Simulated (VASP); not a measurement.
Input:

```xyz
2
Lattice="1.4869 -2.5753 0.0000 1.4869 2.5753 0.0000 0.0000 0.0000 4.8832" Properties=species:S:1:pos:R:3 pbc="T T T"
Y      1.4869     0.8584     1.2208
Y      1.4869    -0.8584     3.6624
```

Computed with PBEsol GGA, VASP's PBE PAW potentials (set 64) (plane waves; VASP). Settings: 500 eV cut-off, 14×14×8 Γ-centred mesh, first-order Methfessel-Paxton smearing of 0.10 eV, potentials Y_sv.

The ions, cell shape and volume at an external pressure of 45.0 GPa are relaxed. Give the cell that the relaxation ends in.

```xyz
2
Lattice="1.4775 -2.5591 0.0000 1.4775 2.5591 0.0000 0.0000 0.0000 4.9370" Properties=species:S:1:pos:R:3 pbc="T T T"
Y      1.4775     0.8530     1.2343
Y      1.4775    -0.8530     3.7028
```
Space group P6_3/mmc (194), at a tolerance of 0.03 Å.

How do energy and volume change from the first to the last step?

The energy (σ→0) changes by +7.2 meV/atom and the volume by -0.2 %, in 6 ionic steps.

The crystal is elemental Y held in the hcp structure, its phase at ambient pressure. This run relaxes it under an external pressure of 45 GPa, where real yttrium has left hcp for other close-packed stackings. Symmetry was kept, so distortions that lower it aren't found.
